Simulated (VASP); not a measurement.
# BiSb (CsCl type) (Pm-3m) in VASP: a series of runs

BiSb (CsCl type) is run at these levels: PBE; tasks: relaxation of cell and atoms, single point.

Everything below comes from runs of VASP 6.6.1. Logs are shortened: lines on timing, memory, paths and dates and some standing lists are left out, and cuts for length are marked.

### Step 1. The cell of the first run

The structure is cubic, space group Pm-3m (No. 221). The conventional cell has a = 3.264 Å, b = 3.264 Å, c = 3.264 Å, α = 90.00°, β = 90.00°, γ = 90.00°. Sb (site symmetry m-3m) has 8 Bi at 2.83 Å and 6 Sb at 3.26 Å within 3.7 Å. Within 3.7 Å of Bi (site symmetry m-3m) lie 8 Sb at 2.83 Å and 6 Bi at 3.26 Å.

### Step 2. Relaxation of cell and atoms, PBE, target pressure 100 GPa, at which the enthalpy is minimised

File INCAR:

```
  ALGO = Normal
  EDIFF = 1E-7
  EDIFFG = -0.005
  ENCUT = 500
  GGA = PE
  GGA_COMPAT = False
  IBRION = 2
  ISIF = 3
  ISMEAR = -1
  LASPH = True
  LCHARG = False
  LREAL = False
  LWAVE = False
  NELM = 120
  NELMIN = 4
  NSW = 32
  PREC = Accurate
  PSTRESS = 1000.0
  SIGMA = 0.08
```

File KPOINTS:

```
k-points
0
Gamma
  13 13 13
```

File POSCAR:

```
BiSb
1.0
    3.2641201405      0.0000000000      0.0000000000
    0.0000000000      3.2641201405      0.0000000000
    0.0000000000      0.0000000000      3.2641201405
Sb Bi
1 1
Direct
    0.0000000000      0.0000000000      0.0000000000
    0.5000000000      0.5000000000      0.5000000000
```

Potentials or basis: VASP PAW PBE potentials, release 64 (Sb, Bi_d).

Started as:

```
$ cat potpaw_PBE.64/Sb/POTCAR potpaw_PBE.64/Bi_d/POTCAR > POTCAR
$ mpirun -np 1 vasp_std > vasp.out
```

OUTCAR:

```text
EDIFF = 1E-7
   EDIFFG = -0.005
   ENCUT = 500
   GGA = PE
   IBRION = 2
   ISIF = 3
   ISMEAR = -1
   LASPH = True
   LREAL = False
   NELM = 120
   NELMIN = 4
   NSW = 32
   PREC = Accurate
   PSTRESS = 1000.0

 ion  position               nearest neighbor table
   1  0.000  0.000  0.000-   2 2.83   2 2.83   2 2.83   2 2.83   2 2.83   2 2.83   2 2.83   2 2.83

   2  0.500  0.500  0.500-   1 2.83   1 2.83   1 2.83   1 2.83   1 2.83   1 2.83   1 2.83   1 2.83

  LATTYP: Found a simple cubic cell.
 ALAT       =     3.2641201405

  Lattice vectors:

 A1 = (   3.2641201405,   0.0000000000,   0.0000000000)
 A2 = (   0.0000000000,   3.2641201405,   0.0000000000)
 A3 = (   0.0000000000,   0.0000000000,   3.2641201405)

Analysis of symmetry for initial positions (statically):
=====================================================================
 Subroutine PRICEL returns:
 Original cell was already a primitive cell.

 Routine SETGRP: Setting up the symmetry group for a
 simple cubic supercell.

 Subroutine GETGRP returns: Found 48 space group operations
 (whereof 48 operations were pure point group operations)
 out of a pool of 48 trial point group operations.

The static configuration has the point symmetry O_h .

Analysis of symmetry for dynamics (positions and initial velocities):
=====================================================================
 Subroutine PRICEL returns:
 Original cell was already a primitive cell.

 Routine SETGRP: Setting up the symmetry group for a
 simple cubic supercell.

 Subroutine GETGRP returns: Found 48 space group operations
 (whereof 48 operations were pure point group operations)
 out of a pool of 48 trial point group operations.

The dynamic configuration has the point symmetry O_h .

 Subroutine INISYM returns: Found 48 space group operations
 (whereof 48 operations are pure point group operations),
 and found     1 'primitive' translations

----------------------------------------------------------------------------------------

                                     Primitive cell

  volume of cell :      34.7775

  direct lattice vectors                    reciprocal lattice vectors
     3.264120141  0.000000000  0.000000000     0.306361273  0.000000000  0.000000000
     0.000000000  3.264120141  0.000000000     0.000000000  0.306361273  0.000000000
     0.000000000  0.000000000  3.264120141     0.000000000  0.000000000  0.306361273

  length of vectors
     3.264120141  3.264120141  3.264120141     0.306361273  0.306361273  0.306361273

  position of ions in fractional coordinates (direct lattice)
     0.000000000  0.000000000  0.000000000
     0.500000000  0.500000000  0.500000000

  ion indices of the primitive-cell ions
   primitive index   ion index
                 1           1
                 2           2

----------------------------------------------------------------------------------------

 KPOINTS: k-points

Automatic generation of k-mesh.
 Grid dimensions read from file:
 generate k-points for:   13   13   13

 Generating k-lattice:

  Cartesian coordinates                     Fractional coordinates (reciprocal lattice)
     0.023566252  0.000000000  0.000000000     0.076923077  0.000000000  0.000000000
     0.000000000  0.023566252  0.000000000     0.000000000  0.076923077  0.000000000
     0.000000000  0.000000000  0.023566252     0.000000000  0.000000000  0.076923077

  Length of vectors
     0.023566252  0.023566252  0.023566252

  Shift w.r.t. Gamma in fractional coordinates (k-lattice)
     0.000000000  0.000000000  0.000000000

 Subroutine IBZKPT returns following result:
 ===========================================

 Found     84 irreducible k-points:

 Following reciprocal coordinates:
            Coordinates               Weight
  0.000000  0.000000  0.000000      1.000000
  0.076923  0.000000  0.000000      6.000000
  0.153846  0.000000  0.000000      6.000000
  0.230769  0.000000  0.000000      6.000000
  0.307692  0.000000  0.000000      6.000000
  0.384615  0.000000  0.000000      6.000000
[... 16 lines left out ...]
  0.307692  0.307692  0.000000     12.000000
  0.384615  0.307692  0.000000     24.000000
 [... further k-points ...]
   k-points           NKPTS =     84   k-points in BZ     NKDIM =     84   number of bands    NBANDS=     14
   number of dos      NEDOS =    301   number of ions     NIONS =      2
   total plane-waves  NPLWV =  13824
   dimension x,y,z NGX =    24 NGY =   24 NGZ =   24
   dimension x,y,z NGXF=    48 NGYF=   48 NGZF=   48
   ions per type =               1   1
   NGX,Y,Z   is equivalent  to a cutoff of  12.22, 12.22, 12.22 a.u.
   NGXF,Y,Z  is equivalent  to a cutoff of  24.45, 24.45, 24.45 a.u.
 SYSTEM =  unknown system
   PREC   = accura    normal or accurate (medium, high low for compatibility)
   ISTART =      0    job   : 0-new  1-cont  2-samecut
   ICHARG =      2    charge: 1-file 2-atom 10-const
   ISPIN  =      1    spin polarized calculation?
   LNONCOLLINEAR =      F non collinear calculations
   LSORBIT =      F    spin-orbit coupling
   LASPH  =      T    aspherical Exc in radial PAW
   ENCUT  =  500.0 eV  36.75 Ry    6.06 a.u.   5.95  5.95  5.95*2*pi/ulx,y,z
   NELM   =    120;   NELMIN=  4; NELMDL= -5     # of ELM steps
   EDIFF  = 0.1E-06   stopping-criterion for ELM
   LREAL  =      F    real-space projection
   EDIFFG = -.5E-02   stopping-criterion for IOM
   NSW    =     32    number of steps for IOM
   IBRION =      2    ionic relax: 0-MD 1-quasi-New 2-CG
   NFREE  =      1    steps in history (QN), initial steepest desc. (CG)
   ISIF   =      3    stress and relaxation
   ISYM   =      2    0-nonsym 1-usesym 2-fastsym
   POTIM  = 0.5000    time-step for ionic-motion
   TEBEG  =    0.0;   TEEND  =   0.0 temperature during run
   PSTRESS= 1000.0 pullay stress
   NELECT =      20.0000    total number of electrons
   NUPDOWN=      -1.0000    fix difference up-down
   EMIN   =  10.00;   EMAX   =-10.00  energy-range for DOS
   EFERMI =   0.00;   METHOD = LEGACY
   ISMEAR =    -1;   SIGMA  =   0.08  broadening in eV -4-tet -1-fermi 0-gaus
   EFERMI_NEDOS =   21; number of points for ismear=-14 and -15
   IALGO  =     38    algorithm
   IMIX   =      4    mixing-type and parameters
     AMIX     =   0.40;   BMIX     =  1.00
     AMIX_MAG =   1.60;   BMIX_MAG =  1.00
  volume/ion in A,a.u.               =      17.39       117.35
  Fermi-wavevector in a.u.,A,eV,Ry     =   1.361399  2.572671 25.217129  1.853407
  Thomas-Fermi vector in A             =   2.487978
   LORBIT       =      0    0 simple, 1 ext, 2 COOP (PROOUT), +10 PAW based schemes
   GGA     = PE    functional components
   LHFCALC =     F    Hartree Fock is set to
   AEXX    =    0.0000 exact exchange contribution
   IVDW    =     0    specifies the selected vdW correction
   LEPSILON=     F    determine dielectric tensor
   LRPA    =     F    only Hartree local field effects (RPA)
 conjugate gradient relaxation of ions
 non-spin polarized calculation
  energy-cutoff  :      500.00
  volume of cell :       34.78
 maximum number of plane-waves:       906
 NGX is ok and might be reduce to    24
   NGX = 11   NGY = 11   NGZ = 11

--------------------------------------- Ionic step        1  -------------------------------------------

 number of electron      19.9999992 magnetization

 Free energy of the ion-electron system (eV)
  ---------------------------------------------------
  ext. energy  EPLUGINS =         0.00000000
  ---------------------------------------------------
  free energy    TOTEN  =        -3.08444880 eV

  energy without entropy =       -3.07216011  energy(sigma->0) =       -3.07830446

------------------------ aborting loop because EDIFF is reached ----------------------------------------

  FORCE on cell =-STRESS in cart. coord.  units (eV):
  Direction    XX          YY          ZZ          XY          YZ          ZX
  --------------------------------------------------------------------------------------
  -------------------------------------------------------------------------------------
  Total       21.7646837     21.7646837     21.7646837     -0.0000000      0.0000000      0.0000000
  in kB     1002.6850448   1002.6850448   1002.6850448     -0.0000000      0.0000000      0.0000000
  external PRESSURE =       2.6850448 kB  Pullay stress =    1000.0000000 kB

 VOLUME and BASIS-vectors are now :
 -----------------------------------------------------------------------------
  energy-cutoff  :      500.00
  volume of cell :       34.78
      direct lattice vectors                 reciprocal lattice vectors
     3.264120141  0.000000000  0.000000000     0.306361273  0.000000000  0.000000000
     0.000000000  3.264120141  0.000000000     0.000000000  0.306361273  0.000000000
     0.000000000  0.000000000  3.264120141     0.000000000  0.000000000  0.306361273
[... 46 lines left out ...]
  FREE ENERGIE OF THE ION-ELECTRON SYSTEM (eV)
  ---------------------------------------------------
  free  energy   TOTEN  =        -3.1755404945 eV

  energy  without entropy=       -3.1631884577  energy(sigma->0) =       -3.16936448

  enthalpy is  TOTEN    =        18.6225375004 eV   P V=       21.7980779949

--------------------------------------- Ionic step        3  -------------------------------------------

 number of electron      19.9999992 magnetization

 Free energy of the ion-electron system (eV)
  ---------------------------------------------------
  ext. energy  EPLUGINS =         0.00000000
  ---------------------------------------------------
  free energy    TOTEN  =        -3.09767054 eV

  energy without entropy =       -3.08537216  energy(sigma->0) =       -3.09152135

 E-fermi :  16.6081     XC(G=0): -12.8233

 val. band max:       16.6014806516   @ k =   0.3077   0.3077   0.3077
 cond. band min:      16.6245789548   @ k =   0.4615   0.0769   0.0000
 fundamental gap:      0.0230983032
 Fermi energy:        16.6080814532

 k-point     1 :       0.0000    0.0000    0.0000
  band No.  band energies     occupation
      1      -7.4807      2.00000
      2      -7.4807      2.00000
      3      -7.1581      2.00000
      4      -7.1581      2.00000
      5      -7.1581      2.00000
      6      -1.8690      2.00000
      7      12.3972      2.00000
      8      13.0995      2.00000
      9      13.0995      2.00000
     10      13.0995      2.00000
     11      19.0783      0.00000
     12      19.0783      0.00000
     13      26.9496      0.00000
     14      26.9496      0.00000

 k-point     2 :       0.0769    0.0000    0.0000
  band No.  band energies     occupation
      1      -7.4798      2.00000
      2      -7.4644      2.00000
      3      -7.1657      2.00000
      4      -7.1657      2.00000
      5      -7.1581      2.00000
      6      -1.7750      2.00000
      7      11.1273      2.00000
      8      13.2207      2.00000
      9      13.2207      2.00000
     10      13.9573      2.00000
[... 362 lines left out ...]
 k-point    24 :       0.3846    0.3077    0.0000
  band No.  band energies     occupation
      1      -7.4120      2.00000
      2      -7.3589      2.00000
      3      -7.2505      2.00000
      4      -7.2221      2.00000
      5      -7.1078      2.00000
      6       2.0084      2.00000
      7       5.8688      2.00000
      8       8.8501      2.00000
      9      12.4610      2.00000
     10      17.3081      0.00032
     11      19.4373      0.00000
     12      20.2419      0.00000
     13      21.6222      0.00000
     14      25.3898      0.00000

 [... further k-points ...]

------------------------ aborting loop because EDIFF is reached ----------------------------------------

  FORCE on cell =-STRESS in cart. coord.  units (eV):
  Direction    XX          YY          ZZ          XY          YZ          ZX
  --------------------------------------------------------------------------------------
  -------------------------------------------------------------------------------------
  Total       21.7220337     21.7220337     21.7220337      0.0000000     -0.0000000      0.0000000
  in kB     1000.1117564   1000.1117564   1000.1117564      0.0000000     -0.0000000      0.0000000
  external PRESSURE =       0.1117564 kB  Pullay stress =    1000.0000000 kB

 VOLUME and BASIS-vectors are now :
 -----------------------------------------------------------------------------
  energy-cutoff  :      500.00
  volume of cell :       34.80
      direct lattice vectors                 reciprocal lattice vectors
     3.264781926  0.000000000  0.000000000     0.306299172  0.000000000  0.000000000
    -0.000000000  3.264781926  0.000000000     0.000000000  0.306299172 -0.000000000
    -0.000000000  0.000000000  3.264781926    -0.000000000 -0.000000000  0.306299172

 POSITION                                       TOTAL-FORCE (eV/Angst)
 -----------------------------------------------------------------------------------
      0.00000      0.00000      0.00000        -0.000000     -0.000000      0.000000
      1.63239      1.63239      1.63239         0.000000      0.000000      0.000000
 -----------------------------------------------------------------------------------
    total drift:                                0.000000     -0.000000     -0.000000

  FREE ENERGIE OF THE ION-ELECTRON SYSTEM (eV)
  ---------------------------------------------------
  free  energy   TOTEN  =        -3.0976705360 eV

  energy  without entropy=       -3.0853721579  energy(sigma->0) =       -3.09152135

  enthalpy is  TOTEN    =        18.6219358387 eV   P V=       21.7196063747

 reached required accuracy - stopping structural energy minimisation
```

Run time: 1.8 min. Hardware: 1 thread of Intel Xeon 8481C, shared host; peak memory 0.17 GiB.

Results:

```
Free energy                                                : -3.0977 eV
Relaxed volume                                             : 17.40 Å³/atom
Relaxed cell                                               : a = 3.265 Å, b = 3.265 Å, c = 3.265 Å, α = 90.00°, β = 90.00°, γ = 90.00°
Space group after relaxing (to 0.1 Å)                      : Pm-3m (No. 221)
Energy change on relaxing (the run minimises the enthalpy) : -6.6 meV/atom
Ionic steps                                                : 3
Pressure after relaxing                                    : 100.0 GPa
Band gap on the k mesh                                     : zero (bands 10 and 11 overlap by 6.37 eV)
```

The path:
| step | energy change (eV) | largest force (eV/Å) | pressure (GPa) | volume (Å³) |
| --- | --- | --- | --- | --- |
| 1 | 0.0000 | 0.0000 | 100.27 | 34.78 |
| 2 | -0.0911 | 0.0000 | 98.49 | 34.92 |
| 3 | -0.0132 | 0.0000 | 100.01 | 34.80 |

Final structure:
```
Sb Bi
1.0
     3.26478    0.00000    0.00000
     0.00000    3.26478    0.00000
     0.00000    0.00000    3.26478
Sb Bi
1 1
Direct
  0.00000 0.00000 0.00000
  0.50000 0.50000 0.50000
```

Levels at points of the mesh, in eV from the Fermi level:
| k point | band 6 | band 7 | band 8 | band 9 | band 10 | band 11 | band 12 | band 13 | band 14 |
| --- | --- | --- | --- | --- | --- | --- | --- | --- | --- |
| (0.00, 0.00, 0.00) | -18.48 | -4.21 | -3.51 | -3.51 | -3.51 | 2.47 | 2.47 | 10.34 | 10.34 |

Caveat: the cell is relaxed towards a set pressure, so the run minimises the enthalpy, not the energy; spin-orbit coupling is left out, which moves the levels of the heavy elements.

### Step 3. Single point, PBE

File INCAR:

```
  PREC = Accurate
  ENCUT = 500
  EDIFF = 1E-6
  ISMEAR = -1
  SIGMA = 0.08
  LREAL = F
  LASPH = T
  NELM = 120
  ALGO = Normal
  ISIF = 2
  LWAVE = F
  LCHARG = T
  GGA = PE
  LELF = T
  LVHAR = T
  NBANDS = 17
  GGA_COMPAT = F
```

File KPOINTS:

```
Automatic mesh
0
Gamma
  13 13 13
```

POSCAR is that of step 2.

Potentials or basis: VASP PAW PBE potentials, release 64 (Sb, Bi_d).

Started as:

```
$ cat potpaw_PBE.64/Sb/POTCAR potpaw_PBE.64/Bi_d/POTCAR > POTCAR
$ mpirun -np 1 vasp_std > vasp.out
```

Wall time 25 s (1 thread of Intel Xeon 8481C, shared host); peak memory 0.17 GiB.

The run converged. Its results:

* Free energy: -3.0844 eV
* Pressure: 100.3 GPa
* Band gap on the k mesh: zero (bands 10 and 11 overlap by 6.37 eV)

Levels at points of the mesh, in eV from the Fermi level:
```tsv
k point	band 6	band 7	band 8	band 9	band 10	band 11	band 12	band 13	band 14	band 15
(0.00, 0.00, 0.00)	-18.49	-4.21	-3.51	-3.51	-3.51	2.47	2.47	10.35	10.35	10.36
```

Caveat: the cell stands under pressure; spin-orbit coupling is left out, which moves the levels of the heavy elements.

The gap in the log of VASP goes by the Fermi energy; the results here count the filled bands.